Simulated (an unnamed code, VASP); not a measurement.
# InP in two plane-wave programs, part 2 of 2

Aim: how closely do two programs agree when they are given the same cell, functional and k mesh? The cell is taken from a series of runs on this material, whose earlier steps may have relaxed, scaled, displaced or heated it; both programs get it as it stands.

VASP 6.6.1 and the unnamed code.

So far: Starting point; VASP: zone-centre phonons, PBE.

### Step 3. The unnamed code: zone-centre phonons, PBE

Level of this step: the unnamed code beside VASP: Kohn-Sham DFT, plane waves, PBE (unnamed code).

The unnamed code runs on its PAW soft_1 files.

The same cell, functional and mesh now go to the unnamed code, which takes its cutoff from its data sets.

input.yaml

```yaml
crystal:
  lattice:
    - [4.2647050777, 0.0, 0.0]
    - [-2.1323525388, 3.6933429369, 0.0]
    - [0.0, 0.0, 24.8]
  atoms:
    - { symbol: In, position: [0.3333333333, 0.6666666667, 0.4124542941] }
    - { symbol: P, position: [0.6666666667, 0.3333333333, 0.3939973188] }
  periodic: [true, true, false]
kpoints:
  mp_grid: { grid: [9, 9, 1] }
hamiltonian:
  xc: pbe
  pseudopotentials: { kind: paw, paw: { folder: soft_1 } }
scf:
  occupations: { method: fixed }
output:
  eigenvalues: true
phonons:
  method: dfpt
```

Started as:

```console
> dft run input.yaml --threads 4 --pin off --max-ram 16384MiB --backend cpu --events-out ev --progress --plain --runs-dir out
```

Numbers of over 12 decimals in the logs are rounded to 6 here.

Log:

```text
Engine: dft, aarch64-unknown-linux-gnu
Pseudopotentials: kind: paw
Pseudopotential: In, paw, valence charge 13, recommended cutoff 420 eV (normal), soft_1/In.paw
Pseudopotential: P, paw, valence charge 5, recommended cutoff 420 eV (normal), soft_1/P.paw
Functional definition: PBE
  parameter kappa = 0.804
  parameter beta = 0.066725
  exchange = pbe_x(kappa = kappa, mu = beta*pi^2/3)
  correlation = pbe_c(beta = beta)
Crystal: 2 atoms, lattice volume = 390.625 Å³
Basis set: ecut = 420 eV, 7613 PW (Γ), exchange–correlation on 60×60×360 points (8 copies of the dense FFT grid, shifted against one another)
Bands: 13, of which v1, the nominal top of the filled ones, is band 9 counted from 1 (8 counted from 0)
Symmetry: 6 space group operations
k-points: 25 of 81 (irreducible under 2 space group operations, time reversal used)
Non-local potential: In, projectors of the file, l = 0: 2, l = 1: 2, l = 2: 2, l = 3: 1
Non-local potential: P, projectors of the file, l = 0: 2, l = 1: 2, l = 2: 1
PAW form: soft (Blöchl's): semilocal exchange-correlation on the pseudo side does not see the compensation charge
PAW one-centre angular grid: In, 590 points (default); XC on 64 Gauss nodes
PAW one-centre angular grid: P, 110 points (default); XC on 64 Gauss nodes
Initial density: superposition of atomic densities (neutral atoms: chi_scale 0, normalization atom)
Initial wavefunctions: pseudopotential atomic-orbital guess
Functional: x = pbe(κ = 0.804, μ = 0.219515), c = pbe(β = 0.066725)
SCF iter   1: F=—  HF=-6353.844641 eV  |F-HF|=—  |Δ(HF+E_count)|=         —  Δρ=1.56e-2  dr2=2.45e0  ethr=3.10e-3  ⟨swp⟩=7.0  Hψ=2245  notcnv=0  defer=50
preconditioner: auto → none  [insulator: Δε(μ)=1.304 eV  Ē_g=13.604 eV  n_scr=12 (ndim 8)  ℏωp=8.0 eV  f_vac=0.772  ε∞_Penn≈1.3]
SCF iter   2: F=—  HF=-6353.534875 eV  |F-HF|=—  |Δ(HF+E_count)|=   3.10e-1  Δρ=1.04e-2  dr2=1.80e0  ethr=3.10e-3  ⟨swp⟩=4.7  Hψ=1053  notcnv=0  defer=45
SCF iter   3: F=—  HF=-6353.236299 eV  |F-HF|=—  |Δ(HF+E_count)|=   2.99e-1  Δρ=4.67e-3  dr2=2.18e-1  ethr=3.10e-3  ⟨swp⟩=4.7  Hψ=1087  notcnv=0  defer=50
SCF iter   4: F=—  HF=-6353.198991 eV  |F-HF|=—  |Δ(HF+E_count)|=   3.73e-2  Δρ=2.35e-3  dr2=2.11e-2  ethr=1.21e-3  ⟨swp⟩=2.5  Hψ=559  notcnv=0  defer=50
SCF iter   5: F=—  HF=-6353.200038 eV  |F-HF|=—  |Δ(HF+E_count)|=   1.05e-3  Δρ=6.00e-4  dr2=4.40e-3  ethr=1.17e-4  ⟨swp⟩=3.4  Hψ=689  notcnv=0  defer=50
SCF iter   6: F=—  HF=-6353.199286 eV  |F-HF|=—  |Δ(HF+E_count)|=   7.51e-4  Δρ=2.13e-4  dr2=5.17e-4  ethr=2.45e-5  ⟨swp⟩=3.0  Hψ=654  notcnv=0  defer=50
SCF iter   7: F=—  HF=-6353.199202 eV  |F-HF|=—  |Δ(HF+E_count)|=   8.43e-5  Δρ=3.69e-5  dr2=8.18e-6  ethr=2.87e-6  ⟨swp⟩=2.9  Hψ=664  notcnv=0  defer=50
SCF iter   8: F=—  HF=-6353.199201 eV  |F-HF|=—  |Δ(HF+E_count)|=   9.11e-7  Δρ=9.22e-6  dr2=1.29e-6  ethr=4.55e-8  ⟨swp⟩=3.6  Hψ=765  notcnv=0  defer=49
SCF iter   9: F=—  HF=-6353.199143 eV  |F-HF|=—  |Δ(HF+E_count)|=   5.82e-5  Δρ=2.42e-6  dr2=7.97e-8  ethr=7.16e-9  ⟨swp⟩=2.7  Hψ=591  notcnv=0  defer=48
SCF iter  10: F=—  HF=-6353.199143 eV  |F-HF|=—  |Δ(HF+E_count)|=   1.26e-8  Δρ=6.90e-7  dr2=5.68e-9  ethr=4.43e-10  ⟨swp⟩=3.0  Hψ=612  notcnv=0  defer=48
SCF iter  11: F=—  HF=-6353.199143 eV  |F-HF|=—  |Δ(HF+E_count)|=   1.16e-9  Δρ=1.36e-7  dr2=1.77e-10  ethr=3.16e-11  ⟨swp⟩=2.8  Hψ=604  notcnv=0  defer=48
SCF iter  12: F=-6353.199143 eV  HF=-6353.199143 eV  |F-HF|=2.00e-11  |Δ(HF+E_count)|=  1.82e-12  Δρ=4.78e-8  dr2=2.10e-11  ethr=1.00e-12  ⟨swp⟩=22.2  Hψ=3871  notcnv=0
SCF 1 converged in 12 iterations: F = -6353.199143 eV  dr2 = 2.10e-11
  greatest PAW one-centre occupation: 0.982 electrons in one spin orbital (limit 2), on the In atom at site 0 (counted from 0), in its partial waves of l = 2
DFPT response loops at Γ: preconditioner auto → none (the input reference at scf.mixing.eps_inf says where Resta's filter doesn't serve); β = 0.50; Broyden in place of MSR1
SCF converged after 12 iterations
Free energy (F): -6353.199143 eV
Harris-Foulkes:  -6353.199143 eV  (|F-HF|=2.00e-11)
Internal energy: -6353.199143 eV  (E = F + TS)
E sigma→0 (E₀):  -6353.199143 eV
Fermi energy:    -5.144673 eV
--- Per-component energies (eV) ---
  E_band       = -263.777957
  E_kinetic    = 283.895822
  E_local      = -11600.151195  (includes V_loc(G=0)·N_el)
  E_nonlocal   = 359.382095
  E_hartree    = 5562.688264
  E_xc         = -213.869135
  E_vxc        = -147.649079  (∫ρ·V_xc dr)
  E_paw        = -4767.350443  (= ΣΔE_a)
  E_vpaw       = -284.632258  (= ΣTr[D̂ρ^β])
  E_aug_tail   = 0.000147  (compensation charges beyond the density's cutoff)
  E_ewald      = 4022.205302
  E_smearing   = -0.000000  (= −TS)
  E_closure    = -0.000000  (closes the sum)
  Σ components = -6353.199143   (vs F -6353.199143, Δ=0.00e0)
--- Band table (eV; the first three rows and the last of 25) ---
  k-point 0: bands = [... 5 lower, -15.1691, -7.0307, -5.4571, -5.4571, -4.3416, -1.5555, -0.3226, -0.3226]
  k-point 1: bands = [... 5 lower, -15.0699, -7.1541, -6.2698, -5.6487, -3.4881, -1.4631 (-1.4633°), -0.4848, -0.0471]
  k-point 2: bands = [... 5 lower, -14.7859, -8.1997, -6.3349, -6.0604, -2.8738, -1.5285 (-1.5285°), -0.2301, 0.2039]
  k-point 24: bands = [... 5 lower, -14.1611, -9.6758, -7.2828, -5.6597, -2.5739, -0.9012, -0.0683, 0.8131]
  ° read free of the cell's end (the report's vacuum.weakly_bound_levels)
--- Phonons (Γ-DFPT): 4 representative perturbations + reference, on 25 of 81 k-points (Σ response iterations 18) ---
  k mesh reduced under 2 symmetry operations, with k and −k counted as one. Each operation leaves every solved perturbation unchanged. A smaller set is not used because it would not reduce the number of displacements times k-points to solve
  ASR residual: 5.475e-5 → 0.000e0 eV/Å²; symmetrization residual: 2.603e-5 eV/Å²
  ASR residual per site (eV/Å²): 2.86e-5 5.48e-5
  Γ frequencies (cm⁻¹): 0.00 0.00 0.00 122.50 322.91 322.91
  non-analytic LO–TO correction: not included (Born effective charges unavailable; polar crystals: no LO–TO splitting at Γ)
```

Run time: 17 s. Hardware: 4 threads of Arm Neoverse V2, shared host; peak memory 1 GiB.

In the SCF lines HF is the Harris–Foulkes energy and dr2 the Hartree energy of the density residual, in eV; the loop may stop once dr2 is under the threshold and the program's other checks hold. Hψ counts applications of the Hamiltonian.

### Step 4. Differences

Known differences besides the potentials themselves: fixed occupations in the unnamed code, narrow Gaussian smearing in VASP; the unnamed code cuts the interaction across the vacuum, VASP repeats the sheet without a dipole correction; the cutoff is 420 eV in the unnamed code and 500 eV in VASP. Total energies have different zeros and are not compared.

Compared:

| quantity | unnamed code | VASP | difference |
| --- | --- | --- | --- |
| optical mode 1 (cm⁻¹) | 122.5 | 123.0 | -0.39 % |
| optical mode 2 to 3 (cm⁻¹) | 322.9 | 321.0 | +0.60 % |

Modes are paired by rising frequency, not by their patterns, so a pair may set unlike modes beside each other; they are those without the splitting of longitudinal modes. Where the cell holds vacuum, a pressure given here is an average over it and none of the material.

### Step 5. Results

```yaml
r_m_s_difference_of_the_optical_zone_centre_modes_each_program_s_sorted_by_frequency_zone_centre_phonons_pbe: 1.6 cm⁻¹
difference_in_optical_mode_2_to_3_zone_centre_phonons_pbe: +0.6 %
```

What this shows: The r.m.s. difference of the optical zone-centre modes, each program's sorted by frequency is 1.6 cm⁻¹ (zone-centre phonons, PBE). Among the rows given in per cent, the largest difference of the zone-centre phonons, PBE pair is in optical mode 2 to 3, +0.6 %. Such differences can come from data sets, numerical settings and the points named under the comparisons, not from the functional's error against experiment.

[Lines on the potential files, build, host, timing and source positions are cut from VASP's logs without a mark.]

[Logs are printed without paths, hosts, clocks, repeated set-up lines and the standing remarks that a program may print on its own settings, such as how far it seeks lower states.]

[Hosts, paths, dates, database ids (printed as entryN), source tags and the programs' standing remarks are cut or masked in the printed files.]

[VASP runs that did not converge can be left out without a line of their own.]
